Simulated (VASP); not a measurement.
Consider the following.

```
Rb
1.0
    5.67239     0.00000     0.00000
    0.00000     5.67239     0.00000
    0.00000     0.00000    26.40421
Rb
4
Cartesian
  2.83619   0.00000   8.94780
  0.00000   2.83619  11.78401
  2.83619   0.00000  14.62019
  0.00000   2.83619  17.45640
```

The numbers are results of PBE GGA, VASP's PBE PAW potentials (set 64) (plane waves; VASP), not measurements. Run with PREC = Normal, 400 eV cut-off, 5×5×1 Γ-centred mesh, first-order Methfessel-Paxton smearing of 0.10 eV, potentials Rb_sv.

### Question
Estimate the energy per atom (σ→0), band gap (on the k-mesh) with the smallest direct gap where there is one.

### Answer

```json
{
 "band gap (on the k-mesh)": "none (metal, semimetal or under 0.01 eV)",
 "energy per atom (σ→0)": "-0.840 eV/atom"
}
```

Only differences to runs with the same potentials and settings are physical.

The cell is a thin slab with vacuum, built from Rb (bcc): (100) face.
